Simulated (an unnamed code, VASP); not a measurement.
# ReOs (Re-Os-Os-Re stack, (111) layers) in two plane-wave programs, part 3 of 3

One calculation is typed for both programs; each brings its own data sets. How far apart do they land? The cell is taken from a series of runs on this material, whose earlier steps may have relaxed, scaled, displaced or heated it; both programs get it as it stands.

VASP 6.6.1 and the unnamed code.

So far: Set-up; the unnamed code: zone-centre phonons, PBEsol; VASP: zone-centre phonons, PBEsol.

## Step 3: VASP: zone-centre phonons, PBEsol (continued)

Level of this step: PBEsol; plane waves and PAW (Re, Os) (VASP).

Numbers of over 12 decimals in the logs are rounded to 6 here.

From OUTCAR (step 3):

```text
ion  position               nearest neighbor table
   1  0.000  0.000  0.150-   3 2.60   3 2.60   3 2.60
   2  0.000  0.000  0.326-   4 2.60   4 2.60   4 2.60
   3  0.333  0.667  0.206-   1 2.60   1 2.60   1 2.60   4 2.83   4 2.83   4 2.83
   4  0.667  0.333  0.270-   2 2.60   2 2.60   2 2.60   3 2.83   3 2.83   3 2.83

  LATTYP: Found a hexagonal cell.
 ALAT       =     2.6965097024
 C/A-ratio  =    13.7487363662

 Subroutine GETGRP returns: Found 12 space group operations
 (whereof  6 operations were pure point group operations)

The static configuration has the point symmetry C_3v.
 The point group associated with its full space group is D_3d.

 Found     10 irreducible k-points:

   k-points           NKPTS =     10   k-points in BZ     NKDIM =     10   number of bands    NBANDS=     21

   dimension x,y,z NGX =    24 NGY =   24 NGZ =  300
   dimension x,y,z NGXF=    48 NGYF=   48 NGZF=  600

   ENCUT  =  600.0 eV  44.10 Ry    6.64 a.u.   5.39  5.39 74.05*2*pi/ulx,y,z

   NELECT =      30.0000    total number of electrons

 k-points in reciprocal lattice and weights: Automatic mesh
   0.00000000  0.00000000  0.00000000       0.016
   0.12500000  0.00000000  0.00000000       0.094
   0.25000000  0.00000000  0.00000000       0.094
   0.37500000  0.00000000  0.00000000       0.094
   0.50000000  0.00000000  0.00000000       0.047
   0.12500000  0.12500000  0.00000000       0.094
   0.25000000  0.12500000  0.00000000       0.188
   0.37500000  0.12500000  0.00000000       0.188
   0.25000000  0.25000000  0.00000000       0.094
   0.37500000  0.25000000  0.00000000       0.094

 average (electrostatic) potential at core
       1 -48.8419       2 -48.8419       3 -54.1233       4 -54.1233

  Total        0.2963178      0.2963178      0.5688628      0.0000000      0.0000000     -0.0000000
  in kB        2.0336163      2.0336163      3.9040805      0.0000000      0.0000000     -0.0000000
  external PRESSURE =       2.6571043 kB  Pullay stress =       0.0000000 kB

  energy-cutoff  :      600.00
  volume of cell :      233.45
      direct lattice vectors                 reciprocal lattice vectors
     2.696509702  0.000000000  0.000000000     0.370849769  0.214110214  0.000000000
    -1.348254851  2.335245904  0.000000000     0.000000000  0.428220428  0.000000000
     0.000000000  0.000000000 37.073601007     0.000000000  0.000000000  0.026973371

 POSITION                                       TOTAL-FORCE (eV/Angst)
 -----------------------------------------------------------------------------------
      0.00000      0.00000      5.55387         0.000000      0.000000      0.040607
      0.00000      0.00000     12.08293        -0.000000      0.000000     -0.040607
     -0.00000      1.55683      7.63763         0.000000     -0.000000     -0.359676
      1.34825      0.77842      9.99917        -0.000000      0.000000      0.359676
 -----------------------------------------------------------------------------------
    total drift:                                0.000000     -0.000000     -0.000017

 Eigenvectors and eigenvalues of the dynamical matrix
 ----------------------------------------------------

   1 f  =    6.501560 THz    40.850503 2PiTHz  216.868682 cm-1    26.888278 meV
             X         Y         Z           dx          dy          dz
      0.000000  0.000000  5.553870     0.000000   -0.000000   -0.502631
      0.000000  0.000000 12.082930     0.000000   -0.000000   -0.502631
     -0.000000  1.556831  7.637634     0.000000   -0.000000    0.497355
      1.348255  0.778415  9.999166    -0.000000    0.000000    0.497355

   2 f  =    5.927543 THz    37.243850 2PiTHz  197.721548 cm-1    24.514337 meV
             X         Y         Z           dx          dy          dz
      0.000000  0.000000  5.553870     0.000000    0.000000   -0.463010
      0.000000  0.000000 12.082930     0.000000    0.000000    0.463010
     -0.000000  1.556831  7.637634     0.000000    0.000000    0.534436
      1.348255  0.778415  9.999166    -0.000000   -0.000000   -0.534436

   3 f  =    3.760063 THz    23.625175 2PiTHz  125.422216 cm-1    15.550366 meV
             X         Y         Z           dx          dy          dz
      0.000000  0.000000  5.553870     0.502445    0.000001    0.000000
      0.000000  0.000000 12.082930     0.502445    0.000001    0.000000
     -0.000000  1.556831  7.637634    -0.497543   -0.000001   -0.000000
      1.348255  0.778415  9.999166    -0.497543   -0.000001    0.000000

   4 f  =    3.760063 THz    23.625175 2PiTHz  125.422216 cm-1    15.550366 meV
             X         Y         Z           dx          dy          dz
      0.000000  0.000000  5.553870     0.000001   -0.502445    0.000000
      0.000000  0.000000 12.082930     0.000001   -0.502445   -0.000000
     -0.000000  1.556831  7.637634    -0.000001    0.497543    0.000000
      1.348255  0.778415  9.999166    -0.000001    0.497543   -0.000000

   5 f  =    3.595287 THz    22.589854 2PiTHz  119.925861 cm-1    14.868905 meV
             X         Y         Z           dx          dy          dz
      0.000000  0.000000  5.553870    -0.462901    0.000000    0.000000
      0.000000  0.000000 12.082930     0.462901   -0.000000    0.000000
     -0.000000  1.556831  7.637634     0.534530   -0.000000   -0.000000
      1.348255  0.778415  9.999166    -0.534530    0.000000    0.000000

   6 f  =    3.595287 THz    22.589854 2PiTHz  119.925861 cm-1    14.868905 meV
             X         Y         Z           dx          dy          dz
      0.000000  0.000000  5.553870     0.000000    0.462901    0.000000
      0.000000  0.000000 12.082930    -0.000000   -0.462901   -0.000000
     -0.000000  1.556831  7.637634    -0.000000   -0.534530    0.000000
      1.348255  0.778415  9.999166     0.000000    0.534530   -0.000000

   7 f  =    3.133550 THz    19.688677 2PiTHz  104.523988 cm-1    12.959317 meV
             X         Y         Z           dx          dy          dz
      0.000000  0.000000  5.553870     0.000000    0.000000   -0.534436
      0.000000  0.000000 12.082930    -0.000000   -0.000000    0.534436
     -0.000000  1.556831  7.637634    -0.000000   -0.000000   -0.463010
      1.348255  0.778415  9.999166     0.000000    0.000000    0.463010

   8 f  =    1.340860 THz     8.424873 2PiTHz   44.726284 cm-1     5.545350 meV
             X         Y         Z           dx          dy          dz
      0.000000  0.000000  5.553870     0.534530   -0.000015    0.000000
      0.000000  0.000000 12.082930    -0.534530    0.000015    0.000000
     -0.000000  1.556831  7.637634     0.462901   -0.000013    0.000000
      1.348255  0.778415  9.999166    -0.462901    0.000013    0.000000

   9 f  =    1.340860 THz     8.424873 2PiTHz   44.726284 cm-1     5.545350 meV
             X         Y         Z           dx          dy          dz
      0.000000  0.000000  5.553870     0.000015    0.534530    0.000000
      0.000000  0.000000 12.082930    -0.000015   -0.534530    0.000000
     -0.000000  1.556831  7.637634     0.000013    0.462901    0.000000
      1.348255  0.778415  9.999166    -0.000013   -0.462901    0.000000

  10 f/i=    0.000184 THz     0.001157 2PiTHz    0.006142 cm-1     0.000762 meV
             X         Y         Z           dx          dy          dz
      0.000000  0.000000  5.553870     0.000000    0.000000   -0.497355
      0.000000  0.000000 12.082930     0.000000    0.000000   -0.497355
     -0.000000  1.556831  7.637634     0.000000    0.000000   -0.502631
      1.348255  0.778415  9.999166     0.000000    0.000000   -0.502631

  11 f/i=    0.001515 THz     0.009517 2PiTHz    0.050525 cm-1     0.006264 meV
             X         Y         Z           dx          dy          dz
      0.000000  0.000000  5.553870    -0.071275   -0.492412   -0.000000
      0.000000  0.000000 12.082930    -0.071275   -0.492412   -0.000000
     -0.000000  1.556831  7.637634    -0.071977   -0.497262   -0.000000
      1.348255  0.778415  9.999166    -0.071977   -0.497262   -0.000000

  12 f/i=    0.001515 THz     0.009517 2PiTHz    0.050525 cm-1     0.006264 meV
             X         Y         Z           dx          dy          dz
      0.000000  0.000000  5.553870    -0.492412    0.071275   -0.000000
      0.000000  0.000000 12.082930    -0.492412    0.071275   -0.000000
     -0.000000  1.556831  7.637634    -0.497262    0.071977   -0.000000
      1.348255  0.778415  9.999166    -0.497262    0.071977   -0.000000

 ELASTIC MODULI CONTR FROM IONIC RELAXATION (kBar)
 Direction    XX          YY          ZZ          XY          YZ          ZX
 --------------------------------------------------------------------------------
 XX        -159.9721    -86.1019   -413.3592     -0.0000    101.8668      0.0000
 YY         -86.1019   -159.9721   -413.3592     -0.0000   -101.8668     -0.0000
 ZZ        -413.3592   -413.3592  -1635.8391     -0.0000      0.0000      0.0000
 XY          -0.0000     -0.0000     -0.0000    -36.9351     -0.0000     85.3988
 YZ         101.8668   -101.8668      0.0000     -0.0000   -350.2728     -0.0000
 ZX           0.0000     -0.0000      0.0000     85.3988     -0.0000   -310.4109
 --------------------------------------------------------------------------------
```

Energies printed during the response cycles are not total energies of the cell. The data set Re keeps the semicore shell frozen, which is cheaper and a little less accurate.

## Step 4: Side by side

Known differences besides the potentials themselves: the unnamed code cuts the interaction across the vacuum, VASP repeats the sheet without a dipole correction; VASP's run holds the zone centre alone; the data sets hold 62 valence electrons in the unnamed code (on its PAW soft_1 files) and 30 in VASP; the cutoff is 420 eV in the unnamed code and 600 eV in VASP; the unnamed code makes its cores anew for this functional, VASP keeps those of its PBE data sets. Total energies have different zeros and are not compared.

Compared:

```tsv
quantity	unnamed code	VASP	difference
optical mode 1 to 2 (cm⁻¹)	44.6	44.7	-0.2
optical mode 3 (cm⁻¹)	103.8	104.5	-0.71 %
optical mode 4 to 5 (cm⁻¹)	120.5	119.9	+0.50 %
optical mode 6 to 7 (cm⁻¹)	126.1	125.4	+0.51 %
optical mode 8 (cm⁻¹)	197.7	197.7	-0.04 %
optical mode 9 (cm⁻¹)	216.5	216.9	-0.17 %
```

Modes are paired by rising frequency, not by their patterns, so a pair may set unlike modes beside each other; they are those without the splitting of longitudinal modes. Where the cell holds vacuum, a pressure given here is an average over it and none of the material.

## Step 5: Summary of results

```yaml
r_m_s_difference_of_the_optical_zone_centre_modes_each_program_s_sorted_by_frequency_zone_centre_phonons_pbesol: 0.50 cm⁻¹
difference_in_optical_mode_3_zone_centre_phonons_pbesol: -0.7 %
```

**Reading.** The r.m.s. difference of the optical zone-centre modes, each program's sorted by frequency is 0.50 cm⁻¹ (zone-centre phonons, PBEsol). The data sets hold unlike numbers of valence electrons (62 in the unnamed code and 30 in VASP), so part of the differences may come from the potentials. Among the rows given in per cent, the largest difference of the zone-centre phonons, PBEsol pair is in optical mode 3, -0.7 %. Such differences can come from data sets, numerical settings and the points named under the comparisons, not from the functional's error against experiment.

Run times and hardware (DFPT phonons, PBEsol, ReOs, 4 atoms, k-mesh 8×8×1), on shared hosts:

| program | cutoff | q-mesh | hardware | wall time |
| --- | --- | --- | --- | --- |
| VASP | 600 eV | – | 2 MPI ranks of AMD EPYC 7R43 (Zen 3) | not given |
| unnamed code | 420 eV | 2×2×1 | 4 threads of Arm Neoverse V2 | 2.2 min |

[Lines on the potential files, build, host, timing and source positions are cut from VASP's logs without a mark.]

[Logs are printed without paths, hosts, clocks, repeated set-up lines and the standing remarks that a program may print on its own settings, such as how far it seeks lower states.]

[Hosts, paths, dates, database ids (printed as entryN), source tags and the programs' standing remarks are cut or masked in the printed files.]

[VASP runs that did not converge can be left out without a line of their own.]
